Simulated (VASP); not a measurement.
# SiTe2 (Fm-3m) in VASP: notebook, part 2 of 2

VASP 6.6.1.

### Step 3. Single point, r2SCAN

The input, POSCAR:

```
SiTe2
1.0
    0.0000000000      3.4670962141      3.4670962141
    3.4670962141      0.0000000000      3.4670962141
    3.4670962141      3.4670962141      0.0000000000
Si Te
1 2
Direct
    0.0000000000      0.0000000000      0.0000000000
    0.2500000000      0.2500000000      0.2500000000
    0.7500000000      0.7500000000      0.7500000000
```

The input, INCAR.step1:

```
SYSTEM = SiTe2
ALGO = Normal ; EDIFF = 1E-5
ENCUT = 550 ; GGA = PE
GGA_COMPAT = .False. ; ISMEAR = -1
LASPH = .True. ; LCHARG = .False.
LREAL = .False. ; LWAVE = .True.
NBANDS = 15 ; NELM = 120
PREC = Accurate ; SIGMA = 0.02
```

The input, INCAR.step2:

```
SYSTEM = SiTe2
ALGO = Normal ; EDIFF = 1E-6
ENCUT = 550 ; GGA_COMPAT = .False.
ISIF = 2 ; ISMEAR = -1
ISTART = 1 ; LASPH = .True.
LCHARG = .False. ; LMIXTAU = .True.
LREAL = .False. ; LWAVE = .False.
METAGGA = R2SCAN ; NBANDS = 15
NELM = 120 ; PREC = Accurate
SIGMA = 0.02
```

The input, KPOINTS:

```
k-points
0
Gamma
  6 6 6
  0 0 0
```

Potentials or basis: VASP PAW PBE potentials, release 64 (Si, Te).

Launch:

```console
> cat potpaw_PBE.64/Si/POTCAR potpaw_PBE.64/Te/POTCAR > POTCAR
> cp INCAR.step1 INCAR
> mpirun -np 1 vasp_std > vasp.out
> cp INCAR.step2 INCAR
> mpirun -np 1 vasp_std > vasp.out
```

OUTCAR:

```text
SYSTEM = SiTe2
   EDIFF = 1E-6
   ENCUT = 550
   ISIF = 2
   ISMEAR = -1
   ISTART = 1
   LASPH = .True.
   LREAL = .False.
   METAGGA = R2SCAN
   NELM = 120
   PREC = Accurate

 ion  position               nearest neighbor table
   1  0.000  0.000  0.000-   2 3.00   3 3.00   3 3.00   3 3.00   3 3.00   2 3.00   2 3.00   2 3.00

   2  0.250  0.250  0.250-   1 3.00   1 3.00   1 3.00   1 3.00   3 3.47   3 3.47   3 3.47   3 3.47
                             3 3.47   3 3.47
   3  0.750  0.750  0.750-   1 3.00   1 3.00   1 3.00   1 3.00   2 3.47   2 3.47   2 3.47   2 3.47
                             2 3.47   2 3.47

  LATTYP: Found a face centered cubic cell.
[... 474 lines left out ...]
  --------------------------------------------------------------------------------------
  -------------------------------------------------------------------------------------
  Total       -0.0062678     -0.0062678     -0.0062678      0.0000000     -0.0000000      0.0000000
  in kB       -0.1204751     -0.1204751     -0.1204751      0.0000000     -0.0000000      0.0000000
  external PRESSURE =      -0.1204751 kB  Pullay stress =       0.0000000 kB

 VOLUME and BASIS-vectors are now :
 -----------------------------------------------------------------------------
  energy-cutoff  :      550.00
  volume of cell :       83.35
      direct lattice vectors                 reciprocal lattice vectors
     0.000000000  3.467096214  3.467096214    -0.144212900  0.144212900  0.144212900
     3.467096214  0.000000000  3.467096214     0.144212900 -0.144212900  0.144212900
     3.467096214  3.467096214  0.000000000     0.144212900  0.144212900 -0.144212900

 POSITION                                       TOTAL-FORCE (eV/Angst)
 -----------------------------------------------------------------------------------
      0.00000      0.00000      0.00000         0.000000      0.000000     -0.000000
      1.73355      1.73355      1.73355        -0.000000     -0.000000     -0.000000
      5.20064      5.20064      5.20064         0.000000      0.000000      0.000000
 -----------------------------------------------------------------------------------
    total drift:                               -0.000000     -0.000000      0.000000

  FREE ENERGIE OF THE ION-ELECTRON SYSTEM (eV)
  ---------------------------------------------------
  free  energy   TOTEN  =       -57.8861021826 eV

  energy  without entropy=      -57.8809078898  energy(sigma->0) =      -57.88350504
```

OUTCAR.step1:

```text
SYSTEM = SiTe2
   EDIFF = 1E-5
   ENCUT = 550
   GGA = PE
   ISMEAR = -1
   LASPH = .True.
[... 504 lines left out ...]
      0.00000      0.00000      0.00000        -0.000000     -0.000000     -0.000000
      1.73355      1.73355      1.73355        -0.000000     -0.000000     -0.000000
      5.20064      5.20064      5.20064         0.000000      0.000000      0.000000
 -----------------------------------------------------------------------------------
    total drift:                                0.000000     -0.000000      0.000000

  FREE ENERGIE OF THE ION-ELECTRON SYSTEM (eV)
  ---------------------------------------------------
  free  energy   TOTEN  =       -10.3887133067 eV

  energy  without entropy=      -10.3806640922  energy(sigma->0) =      -10.38468870
```

OSZICAR.step1:

```text
N       E                     dE             d eps       ncg     rms          rms(c)
DAV:   1     0.535825371183E+02    0.53583E+02   -0.59629E+03   480   0.887E+02
DAV:   2    -0.679655935979E+01   -0.60379E+02   -0.55714E+02   663   0.128E+02
DAV:   3    -0.103582953557E+02   -0.35617E+01   -0.35399E+01   585   0.330E+01
DAV:   4    -0.104191330145E+02   -0.60838E-01   -0.60827E-01   660   0.492E+00
DAV:   5    -0.104203436094E+02   -0.12106E-02   -0.12106E-02   585   0.633E-01    0.928E+00
DAV:   6    -0.103941532621E+02    0.26190E-01   -0.24313E-02   571   0.911E-01    0.562E+00
DAV:   7    -0.103888914776E+02    0.52618E-02   -0.17402E-02   585   0.737E-01    0.601E-01
DAV:   8    -0.103886534705E+02    0.23801E-03   -0.13752E-03   571   0.238E-01    0.222E-01
DAV:   9    -0.103887172100E+02   -0.63740E-04   -0.26223E-04   543   0.861E-02    0.143E-01
DAV:  10    -0.103887133067E+02    0.39033E-05   -0.87155E-06   485   0.193E-02
   1 F= -.10388713E+02 E0= -.10384689E+02  d E =-.804921E-02
```

Wall time 94 s (1 thread of Intel Xeon 8481C, shared host); peak memory 0.26 GiB.

Results:

```
Free energy            : -57.8861 eV
Pressure               : 0.0 GPa
Band gap on the k mesh : zero (bands 8 and 9 overlap by 2.94 eV)
```

Levels at points of the mesh, in eV from the Fermi level:
```csv
k point,band 4,band 5,band 6,band 7,band 8,band 9,band 10,band 11,band 12,band 13
"(0.00, 0.00, 0.00)",-3.54,-3.54,-3.54,-2.04,-2.04,-2.04,1.63,1.63,1.63,4.58
"(0.50, 0.00, 0.00)",-3.83,-3.83,-2.74,-2.55,-2.55,1.02,3.14,3.14,4.03,6.25
"(0.50, 0.50, 0.00)",-5.46,-5.46,-2.36,0.70,0.70,1.92,2.14,3.86,3.86,5.86
```

Caveat: the structure was generated, so it needn't be the stable form of SiTe2; the PAW data sets were made with another functional, which shifts forces and pressure a little; spin-orbit coupling is left out, which moves the levels of the heavy elements.
